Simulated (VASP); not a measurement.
# C: relaxation of the cell

C, P6_3/mmc (no. 194), 4 atoms in the cell. PBE with D3(BJ); PAW potentials C (PBE set).

## Input

INCAR.step1:
```
SYSTEM = C
PREC = Accurate
ENCUT = 720
EDIFF = 1E-8
ISMEAR = 1
SIGMA = 0.2
LREAL = .False.
LASPH = .True.
ALGO = Normal
NELM = 120
LWAVE = .False.
LCHARG = .False.
GGA = PE
IVDW = 12
IBRION = 2
ISIF = 3
NSW = 60
EDIFFG = -0.005
KPAR = 4
```

INCAR.step2, as INCAR.step1 but for:
```
- IBRION = 2
- EDIFFG = -0.005
+ IBRION = 1
+ EDIFFG = -0.001
```

KPOINTS:
```
k-points
0
Gamma
  20 20 6
```

POSCAR.step1:
```
C
1.0
    2.4610000000      0.0000000000      0.0000000000
   -1.2305000000      2.1312885187      0.0000000000
    0.0000000000      0.0000000000      6.7080000000
C
4
Direct
    0.0000000000      0.0000000000      0.2500000000
    0.0000000000      0.0000000000      0.7500000000
    0.3333333333      0.6666666667      0.2500000000
    0.6666666667      0.3333333333      0.7500000000
```

Commands (each step's output is kept before the next begins):
```
cat potpaw_PBE.64/C/POTCAR > POTCAR
cp INCAR.step1 INCAR
cp POSCAR.step1 POSCAR
mpirun -np 4 vasp_std > vasp.out
cp CONTCAR POSCAR
cp INCAR.step2 INCAR
mpirun -np 4 vasp_std > vasp.out
```

## Result

- Volume (A^3): 35.114
- Pressure left (GPa): 0.00
- Ionic steps: 13
- SCF steps in all: 102

Ionic steps:

| Step | Energy (eV) | Volume (A^3/atom) | Pressure (GPa) | SCF steps |
|---|---|---|---|---|
| 1 | -37.50002 | 8.7960 | 1.33 | 14 |
| 2 | -37.49627 | 8.8890 | -3.45 | 7 |
| 3 | -37.50074 | 8.8225 | -0.07 | 10 |
| 4 | -37.50074 | 8.8220 | -0.04 | 4 |
| 5 | -37.50075 | 8.8186 | -0.03 | 8 |
| 6 | -37.50079 | 8.8082 | -0.02 | 8 |
| 7 | -37.50083 | 8.7875 | 0.00 | 8 |
| 8 | -37.50079 | 8.7875 | 0.00 | 15 |
| 9 | -37.50079 | 8.7878 | -0.04 | 6 |
| 10 | -37.50079 | 8.7866 | 0.00 | 4 |
| 11 | -37.50079 | 8.7864 | -0.01 | 4 |
| 12 | -37.50079 | 8.7854 | 0.01 | 4 |
| 13 | -37.50079 | 8.7786 | -0.00 | 10 |

The volume after each pass is 8.7875, 8.7786 A^3/atom.

VASP 6.6.1 took 156 s on 4 cores (AMD EPYC 7R13 (Zen 3)), a shared host.
